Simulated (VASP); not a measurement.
Data:

```xyz
2
Lattice="0.0000 3.0944 3.0944 3.0944 0.0000 3.0944 3.0944 3.0944 0.0000" Properties=species:S:1:pos:R:3 pbc="T T T"
Hg     0.0000     0.0000     0.0000
Se     1.5472     1.5472     1.5472
```

Level of theory: r2SCAN meta-GGA, VASP's PBE PAW potentials (set 64) (plane waves; VASP 6.6.1). Settings: 400 eV cut-off, 11×11×11 Γ-centred mesh, tetrahedra with Blöchl corrections, potentials Hg Se.

Q: Give the energies of bands 2 to 11 at the high-symmetry points, in eV from the Fermi level.

A: 
```csv
band,Γ,X,U,L,W
2,-7.11,-6.90,-6.87,-6.95,-6.82
3,-7.11,-6.64,-6.72,-6.95,-6.74
4,-7.11,-6.64,-6.55,-6.37,-6.46
5,-6.41,-6.31,-6.36,-6.37,-6.46
6,-6.41,-6.07,-5.93,-6.12,-5.86
7,-0.71,-4.93,-5.05,-5.26,-5.09
8,0.00,-2.15,-2.70,-0.90,-2.53
9,0.00,-2.15,-1.75,-0.90,-2.29
10,0.00,2.97,3.16,1.39,3.76
11,6.00,3.41,4.82,6.71,5.46
```

It has no gap at this level: it comes out as a metal or semimetal.

The compound is HgSe in the zinc blende structure. It was relaxed first, which changed the volume by +5 %.
